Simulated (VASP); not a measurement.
A cell of Ru (hcp) near equilibrium:

```xyz
2
Lattice="1.3596 -2.3549 0.0000 1.3596 2.3549 0.0000 0.0000 0.0000 4.2856" Properties=species:S:1:pos:R:3 pbc="T T T"
Ru     1.3596     0.7850     1.0714
Ru     1.3596    -0.7850     3.2142
```

These are PBE GGA, VASP's PBE PAW potentials (set 64) (plane waves; VASP) values and carry that method's errors.

```
run               ΔE (meV/atom)    σxx     σyy    σzz  largest shear component, with its sign (GPa)  largest force (eV/Å)
----------------  -------------  -----  ------  -----  --------------------------------------------  --------------------
as it is                    0.0   1.02    1.02   1.04                                          0.00                 0.000
after one change           17.3  -4.02  -14.18  -3.64                                          0.00                 0.097
```
Stress is in GPa, positive when the cell is compressed.

### Question
What was changed between the two runs?
(A) biaxial strain of +3.0 % in the xy plane
(B) uniaxial strain of +3.0 % along y
(C) biaxial strain of +2.0 % in the xy plane
(D) isotropic strain of -1.5 %

### Answer
B, uniaxial strain of +3.0 % along y

The crystal is elemental Ru in the hcp structure.
